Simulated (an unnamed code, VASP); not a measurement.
# CuF: VASP beside the unnamed code, part 2 of 2

Aim: how closely do two programs agree when they are given the same cell, functional and k mesh? The cell is generated by rule, not measured, and may not be a known phase. The cell is taken from a series of runs on this material, whose earlier steps may have relaxed or scaled it; both programs get it as it stands.

VASP 6.6.1 and the unnamed code.

So far. Step 2 (unnamed code: single point, PBE): The run ends at a pressure of -9.42 GPa, with forces up to 0.77 eV/Å.

### 5. VASP: single point, PBE

Level of this step: PBE, no spin polarisation; plane waves and PAW (Cu, F); invented cell (VASP).

With cell and atoms fixed, the geometry can't cause a difference; cores, projectors, grids and the points listed under the comparison can.

INCAR

```
SYSTEM = CuF
PREC = Accurate
ENCUT = 600
EDIFF = 1E-06
NELM = 120
ISMEAR = 1
SIGMA = 0.15
LREAL = .FALSE.
ALGO = Normal
GGA = PE
NBANDS = 66
LASPH = .TRUE.
LORBIT = 11
LWAVE = .FALSE.
LCHARG = .FALSE.
ISIF = 2
GGA_COMPAT = .FALSE.
KPAR = 2
```

POSCAR

```
CuF
1.0
   -3.5336794622      0.0000000000      0.0000000000
    0.0000000000      0.0000000000     -5.5322317470
    1.7668397310     -9.1807685493      0.0000000000
Cu F
6 6
Direct
    0.2222222222      0.7500000000      0.4444444444
    0.5555555555      0.7500000000      0.1111111111
    0.8888888888      0.7500000000      0.7777777778
    0.7777777777      0.2500000000      0.5555555556
    0.1111111111      0.2500000000      0.2222222222
    0.4444444444      0.2500000000      0.8888888889
    0.7777777777      0.7500000000      0.5555555556
    0.1111111111      0.7500000000      0.2222222222
    0.4444444444      0.7500000000      0.8888888889
    0.2222222222      0.2500000000      0.4444444444
    0.5555555555      0.2500000000      0.1111111111
    0.8888888888      0.2500000000      0.7777777778
```

KPOINTS

```
Automatic mesh
0
Gamma
10 6 10
0 0 0
```

The projector-augmented-wave data sets are Cu and F (PBE family, release 64).

The run is started by

```
> mpirun -np 2 vasp_std
```

Numbers of over 12 decimals in the logs are rounded to 6 here.

Log:

```text
[... set-up lines as in an earlier step ...]
 entering main loop
       N       E                     dE             d eps       ncg     rms          rms(c)
DAV:   1     0.154501617146E+04    0.15450E+04   -0.52591E+04 16376   0.257E+03
DAV:   2     0.328087609229E+03   -0.12169E+04   -0.11419E+04 16632   0.608E+02
DAV:   3    -0.759684206928E+01   -0.33568E+03   -0.32071E+03 20248   0.317E+02
DAV:   4    -0.469368365249E+02   -0.39340E+02   -0.37969E+02 25356   0.115E+02
[...]
DAV:  13    -0.428888126831E+02   -0.10270E-04   -0.83974E-05 20158   0.829E-02    0.105E-02
DAV:  14    -0.428888169384E+02   -0.42554E-05   -0.14333E-05 20322   0.211E-02    0.631E-03
DAV:  15    -0.428888163356E+02    0.60279E-06   -0.69550E-06 18192   0.221E-02
   1 F= -.42888816E+02 E0= -.42887480E+02  d E =-.400777E-02
```

OUTCAR, selected parts (step 5):

```text
  Total        0.1753732      0.1705873     -0.3854177      0.0000000      0.0000000      0.0000000
  in kB        1.5655507      1.5228276     -3.4406117      0.0000000      0.0000000      0.0000000
  external PRESSURE =      -0.1174111 kB  Pullay stress =       0.0000000 kB

 POSITION                                       TOTAL-FORCE (eV/Angst)
 -----------------------------------------------------------------------------------
     -0.00000     -4.08034     -4.14917        -0.000000     -0.001433     -0.000000
     -1.76684     -1.02009     -4.14917        -0.000000     -0.001433      0.000000
     -1.76684     -7.14060     -4.14917        -0.000000     -0.001433      0.000000
     -1.76684     -5.10043     -1.38306         0.000000      0.001433      0.000000
     -0.00000     -2.04017     -1.38306         0.000000      0.001433     -0.000000
      0.00000     -8.16068     -1.38306         0.000000      0.001433      0.000000
     -1.76684     -5.10043     -4.14917         0.000000      0.001200      0.000000
     -0.00000     -2.04017     -4.14917         0.000000      0.001200      0.000000
      0.00000     -8.16068     -4.14917         0.000000      0.001200      0.000000
     -0.00000     -4.08034     -1.38306        -0.000000     -0.001200      0.000000
     -1.76684     -1.02009     -1.38306        -0.000000     -0.001200     -0.000000
     -1.76684     -7.14060     -1.38306        -0.000000     -0.001200     -0.000000
 -----------------------------------------------------------------------------------
    total drift:                               -0.000000     -0.000000      0.000001

  FREE ENERGIE OF THE ION-ELECTRON SYSTEM (eV)
  ---------------------------------------------------
  free  energy   TOTEN  =       -42.8888163356 eV

  energy  without entropy=      -42.8848085681  energy(sigma->0) =      -42.88748041

[... 3 further parts left out ...]
[key lines of the parts left out:]
E-fermi :   2.5355
```

Oxides and halides of Cu are often magnetic insulators, and a metal at this level, without U or exact exchange, may be an artefact.

### 6. The unnamed code: single point, PBE

The same cell, functional, mesh and smearing now go to the unnamed code, which takes its cutoff from its data sets.

The cell is taken from a series of runs on this material, whose earlier steps may have relaxed or scaled it; both programs get it as it stands.

input.yaml

```yaml
crystal:
  lattice:
    - [-3.5336794622, 0.0, 0.0]
    - [0.0, 0.0, -5.532231747]
    - [1.766839731, -9.1807685493, 0.0]
  atoms:
    - { symbol: Cu, position: [0.2222222222, 0.75, 0.4444444444] }
    - { symbol: Cu, position: [0.5555555556, 0.75, 0.1111111111] }
    - { symbol: Cu, position: [0.8888888889, 0.75, 0.7777777778] }
    - { symbol: Cu, position: [0.7777777778, 0.25, 0.5555555556] }
    - { symbol: Cu, position: [0.1111111111, 0.25, 0.2222222222] }
    - { symbol: Cu, position: [0.4444444444, 0.25, 0.8888888889] }
    - { symbol: F, position: [0.7777777778, 0.75, 0.5555555556] }
    - { symbol: F, position: [0.1111111111, 0.75, 0.2222222222] }
    - { symbol: F, position: [0.4444444444, 0.75, 0.8888888889] }
    - { symbol: F, position: [0.2222222222, 0.25, 0.4444444444] }
    - { symbol: F, position: [0.5555555556, 0.25, 0.1111111111] }
    - { symbol: F, position: [0.8888888889, 0.25, 0.7777777778] }
kpoints:
  mp_grid: { grid: [10, 6, 10] }
hamiltonian:
  xc: pbe
scf:
  occupations: { method: methfessel_paxton, width: 0.15 }
output:
  forces: true
  stress: true
  eigenvalues: true
```

The run is started by

```
> dft run input.yaml --threads 4 --pin off --max-ram 7168MiB --backend cpu --events-out ev --progress --plain --runs-dir out
```

Log:

```text
[...]
Crystal: 12 atoms, lattice volume = 179.476 Å³
Basis set: ecut = 420 eV, 3469 PW (Γ), exchange–correlation on 48×80×128 points (8 copies of the dense FFT grid, shifted against one another)
Bands: 94, of which v1, the nominal top of the filled ones, is band 78 counted from 1 (77 counted from 0)
Symmetry: 24 space group operations
[...]
k-points: 124 of 600
[...]
k-point 0: bands = [... 74 lower, 6.5628, 6.9720, 6.9720, 6.9868, 6.9868, 8.3881, 8.3881, 10.0125, ... 12 higher]
  k-point 1: bands = [... 74 lower, 6.6169, 6.9644, 6.9647, 6.9779, 6.9808, 8.0222, 8.7740, 10.0374, ... 12 higher]
  k-point 2: bands = [... 74 lower, 6.6748, 6.9369, 6.9435, 6.9578, 6.9629, 7.6847, 9.1711, 10.1115, ... 12 higher]
  k-point 123: bands = [... 74 lower, 6.3725, 6.3725, 6.3813, 6.3813, 10.5917, 10.5917, 10.7369, 10.7369, ... 12 higher]
[key lines of the parts left out:]
SCF converged after 7 iterations
Free energy (F): -44593.920226 eV
Fermi energy:    6.974282 eV
P = ⅓ Tr σ = 0.0044 GPa (0.044 kbar)
```

Wall time 26 s (4 threads of Arm Neoverse V2, shared host).

The run ends at a pressure of 0.00 GPa, with forces up to 0.0013 eV/Å.

### 7. Differences

The two programs side by side:

| quantity | unnamed code | VASP | difference |
| --- | --- | --- | --- |
| pressure (GPa) | 0.00 | -0.01 | +0.02 |

### 8. VASP: single point, PBE

A single point gives forces, pressure and levels at one fixed geometry, so differences don't come from the geometry; what else differs is listed under the comparison.

INCAR is that of step 5.

POSCAR

```
CuF
1.0
   -3.5336794622      0.0000000000      0.0000000000
    0.0000000000      0.0000000000     -5.5322317470
    1.7668397310     -9.1807685493      0.0000000000
Cu F
6 6
Direct
    0.2126387671      0.7500000000      0.4444447526
    0.5538197973      0.7500000000      0.1111114193
    0.9002085962      0.7500000000      0.7777780860
    0.7890974851      0.2500000000      0.5555558638
    0.1093753529      0.2500000000      0.2222225304
    0.4348609893      0.2500000000      0.8888891971
    0.7687116651      0.7500000000      0.5555558638
    0.1127524405      0.7500000000      0.2222225304
    0.4518696604      0.7500000000      0.8888891971
    0.2296474381      0.2500000000      0.4444447526
    0.5571968850      0.2500000000      0.1111114193
    0.8798227762      0.2500000000      0.7777780860
```

KPOINTS is that of step 5.

The run is started by

```
> mpirun -np 2 vasp_std
```

Log:

```text
[... set-up lines as in an earlier step ...]
 entering main loop
       N       E                     dE             d eps       ncg     rms          rms(c)
DAV:   1     0.154619578183E+04    0.15462E+04   -0.52594E+04 16376   0.257E+03
DAV:   2     0.329834173199E+03   -0.12164E+04   -0.11427E+04 16560   0.609E+02
DAV:   3    -0.686133978272E+01   -0.33670E+03   -0.32158E+03 20280   0.317E+02
DAV:   4    -0.469417088825E+02   -0.40080E+02   -0.38737E+02 25288   0.116E+02
[...]
DAV:  16    -0.428939685776E+02   -0.44250E-05   -0.22245E-05 21368   0.414E-02    0.950E-03
DAV:  17    -0.428939673547E+02    0.12229E-05   -0.88097E-06 16620   0.384E-02    0.242E-03
DAV:  18    -0.428939676481E+02   -0.29343E-06   -0.26160E-06 13168   0.106E-02
   1 F= -.42893968E+02 E0= -.42892694E+02  d E =-.382187E-02
```

OUTCAR, selected parts (step 8):

```text
  Total        0.2394688      0.1482757     -0.3470582      0.0000000      0.0000000      0.0000000
  in kB        2.1377307      1.3236528     -3.0981775      0.0000000      0.0000000      0.0000000
  external PRESSURE =       0.1210687 kB  Pullay stress =       0.0000000 kB

 POSITION                                       TOTAL-FORCE (eV/Angst)
 -----------------------------------------------------------------------------------
      0.03387     -4.08034     -4.14917         0.052285     -0.002951      0.000000
     -1.76071     -1.02009     -4.14917         0.006768      0.001381      0.000000
     -1.80684     -7.14060     -4.14917        -0.056986      0.007424      0.000000
     -1.80684     -5.10043     -1.38306        -0.056986     -0.007424      0.000000
      0.00613     -2.04017     -1.38306         0.006768     -0.001381      0.000000
      0.03387     -8.16069     -1.38306         0.052285      0.002951      0.000000
     -1.73480     -5.10043     -4.14917         0.015889     -0.004836      0.000000
     -0.00580     -2.04017     -4.14917        -0.000256     -0.002730      0.000000
     -0.02624     -8.16069     -4.14917        -0.017699     -0.000847      0.000000
     -0.02624     -4.08034     -1.38306        -0.017699      0.000847      0.000000
     -1.77264     -1.02009     -1.38306        -0.000256      0.002730      0.000000
     -1.73480     -7.14060     -1.38306         0.015889      0.004836      0.000000
 -----------------------------------------------------------------------------------
    total drift:                                0.002220      0.000006     -0.000000

  FREE ENERGIE OF THE ION-ELECTRON SYSTEM (eV)
  ---------------------------------------------------
  free  energy   TOTEN  =       -42.8939676481 eV

  energy  without entropy=      -42.8901457758  energy(sigma->0) =      -42.89269369

[... 2 parts as in an earlier step ...]

[... 1 further part left out ...]
[key lines of the parts left out:]
E-fermi :   2.5329
```

The run ends at a pressure of 0.01 GPa, with forces up to 0.057 eV/Å.

### 9. The unnamed code: single point, PBE

The same cell, functional, mesh and smearing now go to the unnamed code, which takes its cutoff from its data sets.

The cell is taken from a series of runs on this material, whose earlier steps may have relaxed or scaled it; both programs get it as it stands.

input.yaml

```yaml
crystal:
  lattice:
    - [-3.5336794622, 0.0, 0.0]
    - [0.0, 0.0, -5.532231747]
    - [1.766839731, -9.1807685493, 0.0]
  atoms:
    - { symbol: Cu, position: [0.2126384588, 0.75, 0.4444444444] }
    - { symbol: Cu, position: [0.5538195108, 0.75, 0.1111111111] }
    - { symbol: Cu, position: [0.9002083494, 0.75, 0.7777777778] }
    - { symbol: Cu, position: [0.7890974236, 0.25, 0.5555555556] }
    - { symbol: Cu, position: [0.1093753311, 0.25, 0.2222222222] }
    - { symbol: Cu, position: [0.4348609893, 0.25, 0.8888888889] }
    - { symbol: F, position: [0.7687114427, 0.75, 0.5555555556] }
    - { symbol: F, position: [0.112752182, 0.75, 0.2222222222] }
    - { symbol: F, position: [0.4518693798, 0.75, 0.8888888889] }
    - { symbol: F, position: [0.2296474104, 0.25, 0.4444444444] }
    - { symbol: F, position: [0.5571968352, 0.25, 0.1111111111] }
    - { symbol: F, position: [0.8798226904, 0.25, 0.7777777778] }
kpoints:
  mp_grid: { grid: [10, 6, 10] }
hamiltonian:
  xc: pbe
scf:
  occupations: { method: methfessel_paxton, width: 0.15 }
output:
  forces: true
  stress: true
  eigenvalues: true
```

The run is started by

```
> dft run input.yaml --threads 4 --pin off --max-ram 7168MiB --backend cpu --events-out ev --progress --plain --runs-dir out
```

Log:

```text
[...]
Crystal: 12 atoms, lattice volume = 179.476 Å³
Basis set: ecut = 420 eV, 3469 PW (Γ), exchange–correlation on 48×80×128 points (8 copies of the dense FFT grid, shifted against one another)
Bands: 94, of which v1, the nominal top of the filled ones, is band 78 counted from 1 (77 counted from 0)
Symmetry: 4 space group operations
[...]
k-point 0: bands = [... 74 lower, 6.5614, 6.9675, 6.9703, 6.9834, 6.9852, 8.3872, 8.3877, 10.0124, ... 12 higher]
  k-point 1: bands = [... 74 lower, 6.6137, 6.9601, 6.9626, 6.9764, 6.9774, 8.0221, 8.7729, 10.0373, ... 12 higher]
  k-point 2: bands = [... 74 lower, 6.6716, 6.9351, 6.9385, 6.9568, 6.9596, 7.6855, 9.1696, 10.1115, ... 12 higher]
  k-point 123: bands = [... 74 lower, 6.3697, 6.3700, 6.3785, 6.3788, 10.5537, 10.5548, 10.7461, 10.7522, ... 12 higher]
[key lines of the parts left out:]
SCF converged after 8 iterations
Free energy (F): -44593.925359 eV
Fermi energy:    6.972006 eV
P = ⅓ Tr σ = -0.0182 GPa (-0.182 kbar)
```

Elapsed: 59 s, on 4 threads of Arm Neoverse V2, shared host.

The run ends at a pressure of -0.02 GPa, with forces up to 0.062 eV/Å.

### 10. Side by side

Compared:

| quantity | unnamed code | VASP | difference |
| --- | --- | --- | --- |
| pressure (GPa) | -0.02 | 0.01 | -0.03 |

At this near-relaxed geometry the largest component of a force difference is 6 meV/Å.

### 11. What came out

| Property | Result |
| --- | --- |
| r.m.s. force difference (single point, PBE) | 2.2 % of the r.m.s. force |
| difference in pressure (single point, PBE) | 0.016 GPa |
| difference in pressure (single point, PBE) | -0.030 GPa |

The r.m.s. force difference is 2.2 % of the r.m.s. force (single point, PBE), within the 3 % picked in this series as the mark of a large difference. How closely two codes agree says nothing of how well the functional describes the real material.

[Lines on the potential files, build, host, timing and source positions are cut from VASP's logs without a mark.]

[Logs are printed without paths, hosts, clocks, repeated set-up lines and the standing remarks that a program may print on its own settings, such as how far it seeks lower states.]

[Hosts, paths, dates, database ids (printed as entryN), source tags and the programs' standing remarks are cut or masked in the printed files.]
